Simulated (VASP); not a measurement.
Input:

```yaml
crystal:
  lattice:
    - [5.15936, 0.00000, 0.00000]
    - [0.00000, 5.15936, 0.00000]
    - [0.00000, 0.00000, 5.35884]
  atoms:
    - { symbol: Ga, position: [0.00000, 0.00000, 0.00000] }
    - { symbol: Ga, position: [0.50000, 0.50000, 0.00000] }
    - { symbol: As, position: [0.25000, 0.25000, 0.28755] }
    - { symbol: As, position: [0.75000, 0.75000, 0.28755] }
    - { symbol: As, position: [0.75000, 0.25000, 0.71245] }
    - { symbol: As, position: [0.25000, 0.75000, 0.71245] }
    - { symbol: B, position: [0.50000, 0.00000, 0.50000] }
    - { symbol: B, position: [0.00000, 0.50000, 0.50000] }
```

Level of theory: PBEsol GGA, VASP's PBE PAW potentials (set 64) (plane waves; VASP). Numerical set-up: 520 eV cut-off, 6×6×6 Γ-centred mesh, tetrahedra with Blöchl corrections, potentials Ga_d As B.

Task: Tabulate the total density of states (states/eV per cell) against energy (eV; zero at the valence-band maximum or, without a gap, the Fermi level).

Result: 
```
E (eV)  DOS (states/eV)
------  ---------------
-9.91              0.00
-9.71              0.00
-9.60              0.00
-9.40              0.00
-9.19              0.00
-9.09              0.00
-8.88              0.00
-8.68              0.00
-8.57              0.00
-8.37              0.33
-8.16              0.95
-7.96              2.80
-7.85              4.69
-7.65              6.56
-7.44              3.34
-7.34              2.87
-7.13              2.76
-6.93              1.98
-6.82              1.95
-6.62              2.17
-6.41              2.01
-6.31              1.88
-6.10              1.62
-5.90              1.49
-5.80              1.45
-5.59              1.56
-5.38              1.41
-5.28              1.43
-5.08              2.19
-4.87              4.76
-4.66              4.16
-4.56              4.01
-4.35              4.39
-4.15              4.06
-4.05              5.34
-3.84              5.03
-3.63              5.43
-3.53              4.68
-3.33              4.95
-3.12              4.04
-3.02              3.51
-2.81              3.80
-2.60              3.71
-2.50              3.06
-2.30              1.97
-2.09              2.18
-1.99              2.63
-1.78              3.30
-1.58              2.80
-1.47              2.68
-1.27              3.14
-1.06              3.41
-0.86              1.63
-0.75              1.09
-0.55              0.58
-0.34              0.36
-0.24              0.16
-0.03              0.00
0.17               0.00
0.28               0.00
0.48               0.05
0.69               0.42
0.79               0.88
1.00               1.67
1.20               3.12
1.31               3.68
1.51               4.25
1.72               4.98
1.82               5.18
2.03               3.96
2.23               3.37
2.44               3.46
2.54               4.44
2.75               4.27
2.95               2.58
3.06               1.96
3.26               2.13
3.47               3.14
3.57               3.22
3.78               1.05
```
Within 2 eV below the valence-band maximum the largest weight inside VASP's projection spheres is As p, then Ga p.

The structure was generated: Ga2As4B2 was put into an ordered model structure (P-4m2), which need not be its known phase. It was relaxed first.
